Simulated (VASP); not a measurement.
Output of a VASP run:

### OSZICAR
```
       N       E                     dE             d eps       ncg     rms          rms(c)
DAV:   1     0.112123776173E+03    0.11212E+03   -0.86391E+03  1480   0.121E+03
DAV:   2    -0.109233242812E+01   -0.11322E+03   -0.10764E+03  1556   0.284E+02
DAV:   3    -0.573057756325E+01   -0.46382E+01   -0.46067E+01  1786   0.588E+01
DAV:   4    -0.575823008505E+01   -0.27653E-01   -0.27647E-01  1581   0.445E+00
DAV:   5    -0.575837214270E+01   -0.14206E-03   -0.14205E-03  1711   0.311E-01    0.101E+01
DAV:   6    -0.545968334896E+01    0.29869E+00   -0.60311E-01  1935   0.126E+01    0.739E+00
DAV:   7    -0.544095969210E+01    0.18724E-01   -0.15253E-01  1541   0.340E+00    0.277E+00
DAV:   8    -0.543748631389E+01    0.34734E-02   -0.23235E-02  1531   0.229E+00    0.238E-01
DAV:   9    -0.543715465858E+01    0.33166E-03   -0.20406E-03  1686   0.750E-01    0.734E-02
DAV:  10    -0.543713969340E+01    0.14965E-04   -0.12002E-04  1566   0.115E-01    0.302E-02
DAV:  11    -0.543714424765E+01   -0.45543E-05   -0.65022E-05  1596   0.119E-01    0.245E-02
DAV:  12    -0.543713852370E+01    0.57240E-05   -0.19704E-05  1596   0.742E-02    0.479E-03
DAV:  13    -0.543713857718E+01   -0.53479E-07   -0.12134E-06   953   0.827E-03
   1 F= -.21714873E+01 E0= -.21715407E+01  d E =-.217149E+01
       N       E                     dE             d eps       ncg     rms          rms(c)
DAV:   1    -0.761985782973E+01   -0.21827E+01   -0.47947E+01  1626   0.922E+01    0.104E+01
DAV:   2    -0.521709691731E+01    0.24028E+01   -0.66569E+00  1581   0.417E+01    0.307E+00
DAV:   3    -0.505264966861E+01    0.16445E+00   -0.57626E-01  1526   0.727E+00    0.279E+00
DAV:   4    -0.503441068908E+01    0.18239E-01   -0.32395E-02  1551   0.173E+00    0.113E+00
DAV:   5    -0.503141402251E+01    0.29967E-02   -0.28922E-03  1766   0.818E-01    0.550E-01
DAV:   6    -0.503125202766E+01    0.16199E-03   -0.12858E-03  1541   0.367E-01    0.693E-02
DAV:   7    -0.503125579615E+01   -0.37685E-05   -0.12202E-04  1771   0.153E-01    0.349E-02
DAV:   8    -0.503125686304E+01   -0.10669E-05   -0.10181E-05  1511   0.234E-02    0.618E-03
DAV:   9    -0.503125659194E+01    0.27110E-06   -0.80539E-07   868   0.117E-02
   2 F= -.21405863E+01 E0= -.21406419E+01  d E =0.309010E-01
       N       E                     dE             d eps       ncg     rms          rms(c)
DAV:   1    -0.603615765745E+01   -0.10049E+01   -0.14821E+01  1516   0.536E+01    0.754E+00
DAV:   2    -0.539851426134E+01    0.63764E+00   -0.14672E+00  1531   0.200E+01    0.334E+00
DAV:   3    -0.532644350651E+01    0.72071E-01   -0.16907E-01  1576   0.494E+00    0.309E+00
DAV:   4    -0.531337999342E+01    0.13064E-01   -0.18478E-02  1511   0.110E+00    0.554E-01
DAV:   5    -0.531208550563E+01    0.12945E-02   -0.27140E-03  1726   0.871E-01    0.116E-01
DAV:   6    -0.531208782690E+01   -0.23213E-05   -0.52225E-04  1481   0.213E-01    0.435E-02
DAV:   7    -0.531209691774E+01   -0.90908E-05   -0.42174E-05  1686   0.725E-02    0.351E-02
DAV:   8    -0.531209694856E+01   -0.30823E-07   -0.14386E-06   853   0.169E-02
   3 F= -.22175203E+01 E0= -.22175775E+01  d E =-.460329E-01
```

File OUTCAR:
```
------------------------ aborting loop because EDIFF is reached ----------------------------------------
  FORCE on cell =-STRESS in cart. coord.  units (eV):
  Direction    XX          YY          ZZ          XY          YZ          ZX
  --------------------------------------------------------------------------------------
  Total        3.0597997      3.0597997      3.0597997     -0.0000000     -0.0000000      0.0000000
  in kB       98.8761964     98.8761964     98.8761964     -0.0000000     -0.0000000      0.0000000
  external PRESSURE =      -1.1238036 kB  Pullay stress =     100.0000000 kB
  volume of cell :       49.58
      direct lattice vectors                 reciprocal lattice vectors
    -0.000000000  2.915819329  2.915819329    -0.171478389  0.171478389  0.171478389
     2.915819329  0.000000000  2.915819329     0.171478389 -0.171478389  0.171478389
     2.915819329  2.915819329 -0.000000000     0.171478389  0.171478389 -0.171478389
  FREE ENERGIE OF THE ION-ELECTRON SYSTEM (eV)
  ---------------------------------------------------
  free  energy   TOTEN  =        -5.3120969486 eV

  energy  without entropy=       -5.3122686246  energy(sigma->0) =       -5.31215417
  enthalpy is  TOTEN    =        -2.2175202929 eV   P V=        3.0945766557

 reached required accuracy - stopping structural energy minimisation
```
(Selected blocks of OUTCAR.)

File POSCAR:
```
HgSe
1
    0.0000000000     2.9685893771     2.9685893771
    2.9685893771     0.0000000000     2.9685893771
    2.9685893771     2.9685893771     0.0000000000
Hg Se
1 1
Direct
  0.0000000000   0.0000000000   0.0000000000
  0.2500000000   0.2500000000   0.2500000000
```

### Question
Write an INCAR and KPOINTS that could have produced this output.

### Answer
One answer among several that fit: the input of the run itself, LDA (Ceperley-Alder, Perdew-Zunger), plane waves, VASP's LDA PAW potentials (set 64).

File KPOINTS:
```
Automatic mesh
0
Gamma
11 11 11
0 0 0
```

### INCAR
```
ALGO = Normal
EDIFF = 1E-6
EDIFFG = -0.02
ENCUT = 500
IBRION = 2
ISIF = 3
ISMEAR = 1
LASPH = .True.
LCHARG = .False.
LMAXMIX = 6
LREAL = .False.
LWAVE = .False.
NELM = 100
NSW = 40
PREC = Accurate
PSTRESS = 100
SIGMA = 0.1
SYSTEM = HgSe
```

POTCAR, in this order: Hg Se (LDA.64 set). Program: vasp_std.

Energy and stress use the plane-wave basis of the starting cell.

The compound is HgSe in the zinc blende structure. This run relaxes it under an external pressure of 10 GPa. Symmetry was kept, so distortions that lower it aren't found.
